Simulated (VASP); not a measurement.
# GdSi2 (P6/mmm) in VASP: a series of runs

Runs on GdSi2. Level: PBEsol. Tasks: relaxation of shape and atoms at fixed volume, single point.

All numbers are computed with VASP 6.6.1; they aren't measurements. Logs are shortened: lines on timing, memory, paths and dates and some standing lists are left out, and cuts for length are marked.

### 1 The crystal as given

It takes space group P6/mmm (No. 191, hexagonal). Conventional cell: a = 4.100 Å, b = 4.100 Å, c = 4.001 Å, α = 90.00°, β = 90.00°, γ = 120.00°. Around Gd (site symmetry 6/mmm) lie 12 Si at 3.10 Å. Around Si (site symmetry -6m2) lie 3 Si at 2.37 Å.

The cell comes from a database or a generator and needn't be the stable form of this composition.

### 2 Relaxation of shape and atoms at fixed volume, PBEsol, collinear spin, typed start

Contents of INCAR:

```
  ALGO = Normal
  EDIFF = 1E-6
  EDIFFG = -0.01
  ENCUT = 600
  GGA = PS
  IBRION = 2
  ISIF = 4
  ISMEAR = 0
  ISPIN = 2
  LASPH = True
  LCHARG = False
  LMAXMIX = 6
  LORBIT = 11
  LREAL = False
  LWAVE = False
  MAGMOM = 7.5 0 0
  NELM = 150
  NSW = 60
  PREC = Accurate
  SIGMA = 0.05
```

Contents of KPOINTS:

```
k-points
0
Gamma
  10 10 8
```

Contents of POSCAR:

```
GdSi2
1.0
    4.1003990284      0.0000000000      0.0000000000
   -2.0501995142      3.5510497243      0.0000000000
    0.0000000000      0.0000000000      4.0011419005
Gd Si
1 2
Direct
    0.0000000000      0.0000000000      0.0000000000
    0.3333333333      0.6666666667      0.5000000000
    0.6666666667      0.3333333333      0.5000000000
```

Potentials or basis: VASP PAW PBE potentials, release 64 (Gd, Si).

Launch:

```
$ cat potpaw_PBE.64/Gd/POTCAR potpaw_PBE.64/Si/POTCAR > POTCAR
$ mpirun -np 1 vasp_std > vasp.out
```

OUTCAR:

```text
EDIFF = 1E-6
   EDIFFG = -0.01
   ENCUT = 600
   GGA = PS
   IBRION = 2
   ISIF = 4
   ISMEAR = 0
   ISPIN = 2
   LASPH = True
   LORBIT = 11
   LREAL = False
   NELM = 150
   NSW = 60
   PREC = Accurate

 ion  position               nearest neighbor table
   1  0.000  0.000  0.000-   2 3.10   3 3.10   2 3.10   3 3.10   3 3.10   3 3.10   2 3.10   2 3.10
                             3 3.10   3 3.10   2 3.10   2 3.10
   2  0.333  0.667  0.500-   3 2.37   3 2.37   3 2.37   1 3.10   1 3.10   1 3.10   1 3.10   1 3.10
                             1 3.10
   3  0.667  0.333  0.500-   2 2.37   2 2.37   2 2.37   1 3.10   1 3.10   1 3.10   1 3.10   1 3.10
                             1 3.10

  LATTYP: Found a hexagonal cell.
 ALAT       =     4.1003990284
 C/A-ratio  =     0.9757933003

  Lattice vectors:

 A1 = (   4.1003990284,   0.0000000000,   0.0000000000)
 A2 = (  -2.0501995142,   3.5510497243,   0.0000000000)
 A3 = (   0.0000000000,   0.0000000000,   4.0011419005)

Analysis of symmetry for initial positions (statically):
=====================================================================
 Subroutine PRICEL returns:
 Original cell was already a primitive cell.

 Routine SETGRP: Setting up the symmetry group for a
 hexagonal supercell.

 Subroutine GETGRP returns: Found 24 space group operations
 (whereof 24 operations were pure point group operations)
 out of a pool of 24 trial point group operations.

The static configuration has the point symmetry D_6h.

Analysis of symmetry for dynamics (positions and initial velocities):
=====================================================================
 Subroutine PRICEL returns:
 Original cell was already a primitive cell.

 Routine SETGRP: Setting up the symmetry group for a
 hexagonal supercell.

 Subroutine GETGRP returns: Found 24 space group operations
 (whereof 24 operations were pure point group operations)
 out of a pool of 24 trial point group operations.

The dynamic configuration has the point symmetry D_6h.

Analysis of structural, dynamic, and magnetic symmetry:
=====================================================================
 Subroutine PRICEL returns:
 Original cell was already a primitive cell.

 Routine SETGRP: Setting up the symmetry group for a
 hexagonal supercell.

 Subroutine GETGRP returns: Found 24 space group operations
 (whereof 24 operations were pure point group operations)
 out of a pool of 24 trial point group operations.

The overall configuration has the point symmetry D_6h.

 Subroutine INISYM returns: Found 24 space group operations
 (whereof 24 operations are pure point group operations),
 and found     1 'primitive' translations

----------------------------------------------------------------------------------------

                                     Primitive cell

  volume of cell :      58.2595

  direct lattice vectors                    reciprocal lattice vectors
     4.100399028  0.000000000  0.000000000     0.243878704  0.140803435  0.000000000
    -2.050199514  3.551049724  0.000000000     0.000000000  0.281606871  0.000000000
     0.000000000  0.000000000  4.001141901     0.000000000  0.000000000  0.249928652

  length of vectors
     4.100399028  4.100399028  4.001141901     0.281606871  0.281606871  0.249928652

  position of ions in fractional coordinates (direct lattice)
     0.000000000  0.000000000  0.000000000
     0.333333333  0.666666667  0.500000000
     0.666666667  0.333333333  0.500000000

  ion indices of the primitive-cell ions
   primitive index   ion index
                 1           1
                 2           2
                 3           3

----------------------------------------------------------------------------------------

 KPOINTS: k-points

Automatic generation of k-mesh.
 Grid dimensions read from file:
 generate k-points for:   10   10    8

 Generating k-lattice:

  Cartesian coordinates                     Fractional coordinates (reciprocal lattice)
     0.024387870  0.014080344  0.000000000     0.100000000 -0.000000000  0.000000000
     0.000000000  0.028160687  0.000000000     0.000000000  0.100000000  0.000000000
     0.000000000  0.000000000  0.031241081     0.000000000  0.000000000  0.125000000

  Length of vectors
     0.028160687  0.028160687  0.031241081

  Shift w.r.t. Gamma in fractional coordinates (k-lattice)
     0.000000000  0.000000000  0.000000000

 Subroutine IBZKPT returns following result:
 ===========================================

 Found     70 irreducible k-points:

 Following reciprocal coordinates:
            Coordinates               Weight
  0.000000  0.000000  0.000000      1.000000
  0.100000  0.000000  0.000000      6.000000
  0.200000  0.000000  0.000000      6.000000
  0.300000 -0.000000  0.000000      6.000000
  0.400000  0.000000  0.000000      6.000000
  0.500000 -0.000000  0.000000      3.000000
[... 16 lines left out ...]
  0.300000  0.100000  0.125000     24.000000
  0.400000  0.100000  0.125000     24.000000
 [... further k-points ...]
   k-points           NKPTS =     70   k-points in BZ     NKDIM =     70   number of bands    NBANDS=     21
   number of dos      NEDOS =    301   number of ions     NIONS =      3
   total plane-waves  NPLWV =  41472
   dimension x,y,z NGX =    36 NGY =   36 NGZ =   32
   dimension x,y,z NGXF=    72 NGYF=   72 NGZF=   64
   ions per type =               1   2
   NGX,Y,Z   is equivalent  to a cutoff of  14.60, 14.60, 13.30 a.u.
   NGXF,Y,Z  is equivalent  to a cutoff of  29.19, 29.19, 26.59 a.u.
 SYSTEM =  unknown system
   PREC   = accura    normal or accurate (medium, high low for compatibility)
   ISTART =      0    job   : 0-new  1-cont  2-samecut
   ICHARG =      2    charge: 1-file 2-atom 10-const
   ISPIN  =      2    spin polarized calculation?
   LNONCOLLINEAR =      F non collinear calculations
   LSORBIT =      F    spin-orbit coupling
   LASPH  =      T    aspherical Exc in radial PAW
   ENCUT  =  600.0 eV  44.10 Ry    6.64 a.u.   8.19  8.19  7.99*2*pi/ulx,y,z
   NELM   =    150;   NELMIN=  2; NELMDL= -5     # of ELM steps
   EDIFF  = 0.1E-05   stopping-criterion for ELM
   LREAL  =      F    real-space projection
   EDIFFG = -.1E-01   stopping-criterion for IOM
   NSW    =     60    number of steps for IOM
   IBRION =      2    ionic relax: 0-MD 1-quasi-New 2-CG
   NFREE  =      1    steps in history (QN), initial steepest desc. (CG)
   ISIF   =      4    stress and relaxation
   ISYM   =      2    0-nonsym 1-usesym 2-fastsym
   POTIM  = 0.5000    time-step for ionic-motion
   TEBEG  =    0.0;   TEEND  =   0.0 temperature during run
   PSTRESS=    0.0 pullay stress
   NELECT =      26.0000    total number of electrons
   NUPDOWN=      -1.0000    fix difference up-down
   EMIN   =  10.00;   EMAX   =-10.00  energy-range for DOS
   EFERMI =   0.00;   METHOD = LEGACY
   ISMEAR =     0;   SIGMA  =   0.05  broadening in eV -4-tet -1-fermi 0-gaus
   EFERMI_NEDOS =   21; number of points for ismear=-14 and -15
   IALGO  =     38    algorithm
   IMIX   =      4    mixing-type and parameters
     AMIX     =   0.40;   BMIX     =  1.00
     AMIX_MAG =   1.60;   BMIX_MAG =  1.00
  volume/ion in A,a.u.               =      19.42       131.05
  Fermi-wavevector in a.u.,A,eV,Ry     =   1.251057  2.364154 21.295063  1.565143
  Thomas-Fermi vector in A             =   2.385022
   LORBIT       =     11    0 simple, 1 ext, 2 COOP (PROOUT), +10 PAW based schemes
   GGA     = PS    functional components
   LHFCALC =     F    Hartree Fock is set to
   AEXX    =    0.0000 exact exchange contribution
   IVDW    =     0    specifies the selected vdW correction
   LEPSILON=     F    determine dielectric tensor
   LRPA    =     F    only Hartree local field effects (RPA)
 conjugate gradient relaxation of ions
 spin polarized calculation
 Gauss-broadening in eV      SIGMA  =   0.05
  energy-cutoff  :      600.00
  volume of cell :       58.26
 maximum number of plane-waves:      1960
 NGX is ok and might be reduce to    36
   NGX = 17   NGY = 17   NGZ = 15

--------------------------------------- Ionic step        1  -------------------------------------------

 number of electron      25.9999998 magnetization       6.6169630

 Free energy of the ion-electron system (eV)
  ---------------------------------------------------
  ext. energy  EPLUGINS =         0.00000000
  ---------------------------------------------------
  free energy    TOTEN  =       -25.49510237 eV

  energy without entropy =      -25.49228441  energy(sigma->0) =      -25.49369339

------------------------ aborting loop because EDIFF is reached ----------------------------------------

  FORCE on cell =-STRESS in cart. coord.  units (eV):
  Direction    XX          YY          ZZ          XY          YZ          ZX
  --------------------------------------------------------------------------------------
  -------------------------------------------------------------------------------------
  Total       -1.1240201     -1.1240201     -1.0198282      0.0000000     -0.0000000      0.0000000
  in kB      -30.9113398    -30.9113398    -28.0459892      0.0000000     -0.0000000      0.0000000
  external PRESSURE =     -29.9562229 kB  Pullay stress =       0.0000000 kB
[... 133 lines left out ...]
  energy  without entropy=      -25.4924220703  energy(sigma->0) =      -25.49380290

--------------------------------------- Ionic step        5  -------------------------------------------

 number of electron      25.9999998 magnetization       6.6140458

 Free energy of the ion-electron system (eV)
  ---------------------------------------------------
  ext. energy  EPLUGINS =         0.00000000
  ---------------------------------------------------
  free energy    TOTEN  =       -25.49519787 eV

  energy without entropy =      -25.49242397  energy(sigma->0) =      -25.49381092

 E-fermi :   6.6096     XC(G=0): -10.9249

 val. band max:        6.6066582819   @ k =   0.1000   0.0000   0.5000
 cond. band min:       6.6159859001   @ k =   0.4000   0.1000   0.3750
 fundamental gap:      0.0093276182
 Fermi energy:         6.6095896888

 spin component 1

 k-point     1 :       0.0000    0.0000    0.0000
  band No.  band energies     occupation
      1     -38.1569      1.00000
      2     -15.5953      1.00000
      3     -15.5444      1.00000
      4     -15.5444      1.00000
      5      -5.2747      1.00000
      6       2.3145      1.00000
[... 565 lines left out ...]
     20      10.0481      0.00000
     21      10.8034      0.00000

 [... further k-points ...]

 spin component 2

 k-point     1 :       0.0000    0.0000    0.0000
  band No.  band energies     occupation
      1     -35.1144      1.00000
      2     -13.4626      1.00000
      3     -13.3930      1.00000
      4     -13.3930      1.00000
      5      -5.3250      1.00000
      6       3.2990      1.00000
[... 597 lines left out ...]
  FREE ENERGIE OF THE ION-ELECTRON SYSTEM (eV)
  ---------------------------------------------------
  free  energy   TOTEN  =       -25.4951978670 eV

  energy  without entropy=      -25.4924239662  energy(sigma->0) =      -25.49381092

 reached required accuracy - stopping structural energy minimisation

 total charge

# of ion       s       p       d       f       tot
--------------------------------------------------
    1        2.016   5.580   0.578   7.055  15.229
    2        0.759   0.900   0.000   0.000   1.659
    3        0.759   0.900   0.000   0.000   1.659
--------------------------------------------------
tot          3.534   7.379   0.578   7.055  18.546

 magnetization (x)

# of ion       s       p       d       f       tot
--------------------------------------------------
    1       -0.007  -0.075   0.049   6.712   6.680
    2       -0.015  -0.034   0.000   0.000  -0.049
    3       -0.015  -0.034   0.000   0.000  -0.049
--------------------------------------------------
tot         -0.036  -0.144   0.049   6.712   6.581
```

Run time: 12 min. Hardware: 1 thread of Intel Xeon Platinum 8259CL at 2.50GHz (Skylake/Cascade Lake), shared host; peak memory 0.37 GiB.

What came out:

```
Free energy                                           : -25.4952 eV
Energy gained by relaxing                             : 0.0 meV/atom
Ionic steps                                           : 5
Pressure after relaxing                               : -3.1 GPa
Band gap on the k mesh                                : none (metal or under the smearing width)
Net moment                                            : 6.61 μB per cell
Site moments                                          : Gd +6.68; Si -0.05 μB
Valence electrons inside the program's atomic spheres : Gd 15.23; Si 1.66
```

Final structure:
```
Gd Si
1.0
     4.09677    0.00000    0.00000
    -2.04838    3.54790    0.00000
     0.00000    0.00000    4.00824
Gd Si
1 2
Direct
  0.00000 0.00000 0.00000
  0.33333 0.66667 0.50000
  0.66667 0.33333 0.50000
```

Caveat: the PAW data sets were made with another functional, which shifts forces and pressure a little; spin-orbit coupling is left out, which moves the levels of the heavy elements; without U or exact exchange the f levels are misplaced, which can shift volumes. The state reached can hang on the start; a lower one may exist.

### 3 Single point, PBEsol, collinear spin, typed start

This run uses another cell than the first one, of 18.67 Å³/atom, 0.962 times its volume.

Contents of INCAR:

```
SYSTEM = GdSi2
PREC = Accurate
ENCUT = 520
EDIFF = 1E-6
ISMEAR = 0
SIGMA = 0.05
LREAL = .False.
LASPH = .True.
NELM = 150
ALGO = Normal
ISIF = 2
LWAVE = .False.
LCHARG = .False.
ISPIN = 2
MAGMOM = 7.49 0 0
LORBIT = 11
LMAXMIX = 6
GGA = PS
NBANDS = 24
```

Contents of KPOINTS:

```
regular mesh
0
Gamma
  10 10 8
  0 0 0
```

Contents of POSCAR:

```
GdSi2
1.0
    4.0499656025      0.0000000000      0.0000000000
   -2.0249828012      3.5073730962      0.0000000000
    0.0000000000      0.0000000000      3.9436665719
Gd Si
1 2
Direct
    0.0000000000      0.0000000000      0.0000000000
    0.3333333333      0.6666666667      0.5000000000
    0.6666666667      0.3333333333      0.5000000000
```

Potentials or basis: VASP PAW PBE potentials, release 64 (Gd, Si).

Launch:

```
$ cat potpaw_PBE.64/Gd/POTCAR potpaw_PBE.64/Si/POTCAR > POTCAR
$ mpirun -np 1 vasp_std > vasp.out
```

Wall time 2.8 min (1 thread of Intel Xeon Platinum 8481C at 2.70GHz (Sapphire Rapids), shared host); peak memory 0.3 GiB.

It converged, with:

```yaml
Free_energy: -25.5153 eV
Pressure: 0.0 GPa
Band_gap_on_the_k_mesh: none (metal or under the smearing width)
Net_moment: 6.56 μB per cell
Site_moments: Gd +6.67; Si -0.06 μB
Valence_electrons_inside_the_program's_atomic_spheres: Gd 15.26; Si 1.68
```

Levels at points of the mesh, in eV from the Fermi level:
Spin up:
```tsv
k point	band 12	band 13	band 14	band 15	band 16	band 17	band 18	band 19	band 20	band 21
(0.00, 0.00, 0.00)	-4.05	-3.44	-3.44	-1.69	-1.55	-0.78	1.48	1.48	2.71	2.71
(0.50, 0.00, 0.00)	-4.05	-4.05	-3.33	-2.70	-2.44	1.37	1.61	2.87	3.12	3.59
(0.00, 0.00, 0.50)	-4.06	-4.05	-2.15	-2.15	-1.22	-1.22	0.13	0.53	0.53	2.89
(0.50, 0.00, 0.50)	-4.07	-4.06	-4.02	-3.41	-2.81	0.11	3.71	3.93	4.43	4.60
```
Spin down:
```
           k point  band 8  band 9  band 10  band 11  band 12  band 13
(0.00, 0.00, 0.00)   -2.02   -1.42    -1.29     0.31     0.31     0.91
(0.50, 0.00, 0.00)   -2.60   -2.36     0.15     0.79     0.94     1.04
(0.00, 0.00, 0.50)   -2.68   -1.05    -1.05    -0.05     0.48     0.84
(0.50, 0.00, 0.50)   -3.29   -2.70    -0.31     0.95     0.96     1.00
```

Caveat: the PAW data sets were made with another functional, which shifts forces and pressure a little; spin-orbit coupling is left out, which moves the levels of the heavy elements; without U or exact exchange the f levels are misplaced, which can shift volumes. The state reached can hang on the start; a lower one may exist.

[end of part 1 of 2]
